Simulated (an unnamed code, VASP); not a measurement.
# Te2Mo in two plane-wave programs, part 2 of 2

One calculation is typed for both programs; each brings its own data sets. How far apart do they land? The cell is taken from a series of runs on this material, whose earlier steps may have relaxed, scaled, displaced or heated it; both programs get it as it stands.

VASP 6.6.1 and the unnamed code.

So far: Set-up; VASP: zone-centre phonons, PBEsol.

**3. The unnamed code: zone-centre phonons, PBEsol**

Level of this step: the unnamed code beside VASP: Kohn-Sham DFT, plane waves, PBEsol (unnamed code).

The unnamed code runs on its PAW soft_1 files.

The same cell, functional, mesh and smearing now go to the unnamed code, which takes its cutoff from its data sets.

input.yaml

```yaml
crystal:
  lattice:
    - [3.3267147423, 0.0, 0.0]
    - [-1.6633573712, 2.8810194779, 0.0]
    - [0.0, 0.0, 30.424]
  atoms:
    - { symbol: Mo, position: [0.0, 0.0, 0.328687878] }
    - { symbol: Te, position: [0.3333333333, 0.6666666667, 0.3914426242] }
    - { symbol: Te, position: [0.6666666667, 0.3333333333, 0.2659331318] }
  periodic: [true, true, false]
kpoints:
  mp_grid: { grid: [15, 15, 1] }
hamiltonian:
  xc: pbesol
  pseudopotentials: { kind: paw, paw: { folder: soft_1 }, xc_functional: pbe }
scf:
  occupations: { method: methfessel_paxton, width: 0.2 }
output:
  eigenvalues: true
phonons:
  method: dfpt
```

On the command line:

```sh
$ dft run input.yaml --threads 4 --pin off --max-ram 16384MiB --backend cpu --events-out ev --progress --plain --runs-dir out
```

Numbers of over 12 decimals in the logs are rounded to 6 here.

Log:

```text
Warning: crystal.periodic: the lattice vector that does not repeat stood 0.000° off the slab's normal, 30.424 Å along it as the deck builds it. The run solves the slab on a vector along the normal, 31.437 Å long, with every atom where it was (on the deck's vector they left 26.61 Å outside them, and the widest stretch free of ions among them is 1.91 Å). A fractional position that the run reports is one of the run's ce [...]
Warning: crystal.symmetry: narrowed to the stabiliser of the run's FFT grids — unitary ops 12 → 6. A phonons.method: dfpt run fills in the rows of the dynamical matrix that it does not solve by its symmetry operations, which is exact only for operations that map its FFT grids onto themselves: filled in by any other, the frequencies could depend on the order in which like atoms are typed, or, by more than the grids' own error, on where the crystal sits among the grids' points. Excluded: 6 operations. The run can therefore solve more perturbations, solve them on more k-points, or both, and cost more. [rest of the remark cut]
crystal.periodic: the lattice vector that does not repeat stood 0.000° off the slab's normal, 30.424 Å along it as the deck builds it. The run solves the slab on a vector along the normal, 31.437 Å long, with every atom where it was (on the deck's vector they left 26.61 Å outside them, and the widest stretch free of ions among them is 1.91 Å). A fractional position that the run reports is one of the run's cell, which [...]
Engine: dft, aarch64-unknown-linux-gnu
Pseudopotentials: kind: paw
Pseudopotential: Mo, paw, valence charge 14, recommended cutoff 420 eV (normal), soft_1/Mo.paw
Pseudopotential: Te, paw, valence charge 16, recommended cutoff 420 eV (normal), soft_1/Te.paw
Functional definition: PBEsol
  exchange = pbesol_x
  correlation = pbesol_c
Crystal: 3 atoms, lattice volume = 301.303 Å³
Basis set: ecut = 420 eV, 5985 PW (Γ), exchange–correlation on 48×48×432 points (8 copies of the dense FFT grid, shifted against one another)
Bands: 28, of which v1, the nominal top of the filled ones, is band 23 counted from 1 (22 counted from 0)
Symmetry: 12 space group operations
k-points: 64 of 225 (irreducible under 2 space group operations, time reversal used)
Non-local potential: Mo, projectors of the file, l = 0: 3, l = 1: 2, l = 2: 2, l = 3: 1
Non-local potential: Te, projectors of the file, l = 0: 2, l = 1: 2, l = 2: 2, l = 3: 1
PAW form: soft (Blöchl's): semilocal exchange-correlation on the pseudo side does not see the compensation charge
PAW frozen core: Mo, regenerated for the run's functional, and the local potential with it (the file was generated under x = pbe(κ = 0.804, μ = 0.219515), c = pbe(β = 0.066725))
PAW frozen core: Te, regenerated for the run's functional, and the local potential with it (the file was generated under x = pbe(κ = 0.804, μ = 0.219515), c = pbe(β = 0.066725))
PAW one-centre angular grid: Mo, 590 points (default); XC on 64 Gauss nodes
PAW one-centre angular grid: Te, 590 points (default); XC on 64 Gauss nodes
Initial density: superposition of atomic densities (neutral atoms: chi_scale 0, normalization atom)
Initial wavefunctions: pseudopotential atomic-orbital guess
Functional: x = pbesol(κ = 0.804, μ = 0.123457), c = pbesol(β = 0.046)
SCF iter   1: F=—  HF=-18701.636419 eV  |F-HF|=—  |Δ(HF+E_count)|=         —  Δρ=2.26e-2  dr2=2.24e0  ethr=3.10e-3  ⟨swp⟩=16.3  Hψ=14078  notcnv=0
preconditioner: auto → LDOS  [insulator: Δε(μ)=0.189 eV  Ē_g=7.917 eV  σ=0.200 eV  W_gap=0.61  n_scr=18 (ndim 8)  ℏωp=9.1 eV  f_vac=0.740  D(μ)=0.30/eV (n_scr^D=4)  ε∞_Penn≈2.3  β→1.0]
SCF iter   2: F=—  HF=-18702.082052 eV  |F-HF|=—  |Δ(HF+E_count)|=   4.46e-1  S|Δr|=    0.00e0  Δρ=3.00e-2  dr2=4.21e0  ethr=3.10e-3  ⟨swp⟩=4.8  Hψ=5170  notcnv=0  defer=15
SCF iter   3: F=—  HF=-18700.933901 eV  |F-HF|=—  |Δ(HF+E_count)|=    1.15e0  S|Δr|=    0.00e0  Δρ=3.52e-3  dr2=4.43e-2  ethr=3.10e-3  ⟨swp⟩=4.0  Hψ=5153  notcnv=0  defer=15
SCF iter   4: F=—  HF=-18700.918121 eV  |F-HF|=—  |Δ(HF+E_count)|=   1.58e-2  S|Δr|=    0.00e0  Δρ=1.48e-3  dr2=2.96e-2  ethr=9.62e-5  ⟨swp⟩=4.5  Hψ=5430  notcnv=0  defer=7
SCF iter   5: F=—  HF=-18700.915256 eV  |F-HF|=—  |Δ(HF+E_count)|=   2.87e-3  S|Δr|=    0.00e0  Δρ=3.65e-4  dr2=3.50e-4  ethr=6.43e-5  ⟨swp⟩=2.2  Hψ=2072  notcnv=0  defer=7
SCF iter   6: F=—  HF=-18700.915324 eV  |F-HF|=—  |Δ(HF+E_count)|=   6.76e-5  S|Δr|=    0.00e0  Δρ=1.51e-4  dr2=1.31e-4  ethr=7.61e-7  ⟨swp⟩=4.0  Hψ=4265  notcnv=0  defer=7
SCF iter   7: F=—  HF=-18700.915310 eV  |F-HF|=—  |Δ(HF+E_count)|=   1.38e-5  S|Δr|=    0.00e0  Δρ=3.73e-5  dr2=4.11e-6  ethr=2.84e-7  ⟨swp⟩=3.2  Hψ=3882  notcnv=0  defer=7
SCF iter   8: F=—  HF=-18700.915297 eV  |F-HF|=—  |Δ(HF+E_count)|=   1.32e-5  S|Δr|=    0.00e0  Δρ=1.51e-5  dr2=1.44e-6  ethr=8.93e-9  ⟨swp⟩=3.7  Hψ=4724  notcnv=0  defer=8
SCF iter   9: F=—  HF=-18700.915296 eV  |F-HF|=—  |Δ(HF+E_count)|=   1.34e-7  S|Δr|=    0.00e0  Δρ=4.44e-6  dr2=9.34e-8  ethr=3.13e-9  ⟨swp⟩=3.0  Hψ=3178  notcnv=0  defer=8
SCF iter  10: F=—  HF=-18700.915296 eV  |F-HF|=—  |Δ(HF+E_count)|=   3.78e-9  S|Δr|=    0.00e0  Δρ=1.00e-6  dr2=5.90e-9  ethr=2.03e-10  ⟨swp⟩=2.8  Hψ=3725  notcnv=0  defer=8
SCF iter  11: F=—  HF=-18700.915296 eV  |F-HF|=—  |Δ(HF+E_count)|=   1.95e-9  S|Δr|=    0.00e0  Δρ=1.87e-7  dr2=1.92e-10  ethr=1.28e-11  ⟨swp⟩=3.8  Hψ=4214  notcnv=0  defer=8
SCF iter  12: F=-18700.915296 eV  HF=-18700.915296 eV  |F-HF|=1.82e-11  |Δ(HF+E_count)|=  3.20e-10  S|Δr|=    0.00e0  Δρ=3.11e-8  dr2=2.71e-12  ethr=1.00e-12  ⟨swp⟩=16.8  Hψ=16930  notcnv=0
SCF 1 converged in 12 iterations: F = -18700.915296 eV  dr2 = 2.71e-12
  greatest PAW one-centre occupation: 0.998 electrons in one spin orbital (limit 2), on the Mo atom at site 0 (counted from 0), in its partial waves of l = 0
DFPT response loops at Γ: preconditioner auto → none (partly filled bands, converged f_vac=0.745); β = 0.50; Broyden in place of MSR1
SCF converged after 12 iterations
Stability not checked: this state was not tested for a lower state beside it, because cold or Methfessel-Paxton smearing, or corrected tetrahedra, fill the levels in a way that the test cannot read (fill_not_monotonic; see scf.lower_state_search)
Free energy (F): -18700.915296 eV
Harris-Foulkes:  -18700.915296 eV  (|F-HF|=1.82e-11)
Internal energy: -18700.926159 eV  (E = F + TS)
E sigma→0 (E₀):  -18700.918012 eV
Entropy (-TS):   0.010863 eV (3.621 meV/atom)
Fermi energy:    -4.274739 eV
--- Per-component energies (eV) ---
  E_band       = -1361.119754
  E_kinetic    = 772.065285
  E_local      = -122255.947175  (includes V_loc(G=0)·N_el)
  E_nonlocal   = 289.347501
  E_hartree    = 60607.126937
  E_xc         = -419.818635
  E_vxc        = -425.103933  (∫ρ·V_xc dr)
  E_paw        = -12343.178903  (= ΣΔE_a)
  E_vpaw       = -955.735479  (= ΣTr[D̂ρ^β])
  E_aug_tail   = 0.000215  (compensation charges beyond the density's cutoff)
  E_ewald      = 54648.519694
  E_core_change = 0.958922  (= ΣΔE_core)
  E_smearing   = 0.010863  (= −TS)
  E_closure    = -0.000000  (closes the sum)
  Σ components = -18700.915296   (vs F -18700.915296, Δ=0.00e0)
--- Band table (eV; the first three rows and the last of 64) ---
  k-point 0: bands = [... 19 lower, -6.3116, -6.0119, -4.7509, -4.7509, -1.8954 (-1.8954°), -1.8954 (-1.8954°), -0.7129 (-0.7144°), -0.4786, ... 1 higher]
  k-point 1: bands = [... 19 lower, -6.2719, -5.9900, -4.8625, -4.8312, -2.3065, -1.9091 (-1.9091°), -0.6151, -0.5451, ... 1 higher]
  k-point 2: bands = [... 19 lower, -6.1883, -5.9816, -5.2345, -4.9994, -3.0476, -2.0061, -1.5102 (-1.5102°), -0.4096, ... 1 higher]
  k-point 63: bands = [... 19 lower, -7.7730, -7.5299, -6.7507, -4.4786, -4.0488, -3.0140, -2.4565, -1.0213, ... 1 higher]
  ° read free of the cell's end (the report's vacuum.weakly_bound_levels)
--- Phonons (Γ-DFPT): 6 representative perturbations + reference, on 64 of 225 k-points (Σ response iterations 26) ---
  ASR residual: 9.668e-5 → 0.000e0 eV/Å²; symmetrization residual: 2.976e-5 eV/Å²
  The last average, over the group as it would stand without the narrowing to the FFT grids, took up to 7.030e-6 eV/Å² of the zone centre's force constants
  ASR residual per site (eV/Å²): 9.67e-5 3.26e-5 3.11e-5
  Γ frequencies (cm⁻¹): 0.00 0.00 0.00 112.89 112.89 165.90 187.40 187.40 246.50
  non-analytic LO–TO correction: not included (Born effective charges unavailable; polar crystals: no LO–TO splitting at Γ)
```

Elapsed: 1.9 min, on 4 threads of Arm Neoverse V1, shared host; peak memory 2 GiB.

The column dr2 measures how far the density is from self-consistency, as an energy; F and HF (Harris–Foulkes) agree once it is small.

**4. Comparison**

Known differences besides the potentials themselves: the unnamed code cuts the interaction across the vacuum, VASP repeats the sheet without a dipole correction; the data sets hold 46 valence electrons in the unnamed code (on its PAW soft_1 files) and 26 in VASP; the cutoff is 420 eV in the unnamed code and 500 eV in VASP; the unnamed code makes its cores anew for this functional, VASP keeps those of its PBE data sets. Total energies have different zeros and are not compared.

The two programs side by side:

```
                  quantity  unnamed  VASP  difference
optical mode 1 to 2 (cm⁻¹)   112.9  113.0     -0.06 %
     optical mode 3 (cm⁻¹)   165.9  166.5     -0.35 %
optical mode 4 to 5 (cm⁻¹)   187.4  187.5     -0.06 %
     optical mode 6 (cm⁻¹)   246.5  247.4     -0.37 %
```

Modes are paired by rising frequency, not by their patterns, so a pair may set unlike modes beside each other; they are those without the splitting of longitudinal modes. Where the cell holds vacuum, a pressure given here is an average over it and none of the material.

**5. Summary of results**

* r.m.s. difference of the optical zone-centre modes, each program's sorted by frequency (zone-centre phonons, PBEsol): 0.45 cm⁻¹

The r.m.s. difference of the optical zone-centre modes, each program's sorted by frequency is 0.45 cm⁻¹ (zone-centre phonons, PBEsol). The data sets hold unlike numbers of valence electrons (46 in the unnamed code and 26 in VASP), so part of the differences may come from the potentials. Such differences can come from data sets, numerical settings and the points named under the comparisons, not from the functional's error against experiment.

[Lines on the potential files, build, host, timing and source positions are cut from VASP's logs without a mark.]

[Logs are printed without paths, hosts, clocks, repeated set-up lines and the standing remarks that a program may print on its own settings, such as how far it seeks lower states.]

[Hosts, paths, dates, database ids (printed as entryN), source tags and the programs' standing remarks are cut or masked in the printed files.]

[VASP runs that did not converge can be left out without a line of their own.]
